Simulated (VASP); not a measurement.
Calculation: PBE GGA, VASP's PBE PAW potentials (set 64) (plane waves; VASP).

VASP ran on this input.

### KPOINTS
```
Automatic
0
gamma
  4 4 4
```

POSCAR:
```
Mg2Si
1
    0.0000000000     3.1750000000     3.1750000000
    3.1750000000     0.0000000000     3.1750000000
    3.1750000000     3.1750000000     0.0000000000
Mg Si
2 1
Direct
  0.2500000000   0.2500000000   0.2500000000
  0.7500000000   0.7500000000   0.7500000000
  0.0000000000   0.0000000000   0.0000000000
```

INCAR:
```
! general
SYSTEM =Mg2Si
PREC   =Normal
ENCUT  =500
LREAL  =.False.
LASPH  =.True.   ! aspherical one-centre terms
NBANDS =192

! electronic loop
EDIFF  =1E-8
NELM   =1   ! most electronic steps
ALGO   =Exact

! smearing
ISMEAR =0   ! Gaussian
SIGMA  =0.01   ! width (eV)

! functional
GGA    =PE

! output
LWAVE  =.True.
LCHARG =.False.

! other
LOPTICS=.True.
```

POTCAR, in this order: Mg_sv_GW Si_GW (PBE.64 set). Program: vasp_std. Read from the step before: WAVECAR.

Problem. What will the output report for the number of irreducible k-points (NKPTS), largest plane-wave count, number of space-group operations, FFT grid (NGX, NGY, NGZ)?

Solution. 
* **number of irreducible k-points (NKPTS)**: 8
* **largest plane-wave count**: 1660
* **number of space-group operations**: 48
* **FFT grid (NGX, NGY, NGZ)**: 28 × 28 × 28

The compound is Mg2Si in the antifluorite structure. The cell was not relaxed at this level. The k-mesh is coarse (spacing up to 0.43 per Å, 2π included), which matters for computed energies and spectra; the setup counts above are exact for this input.
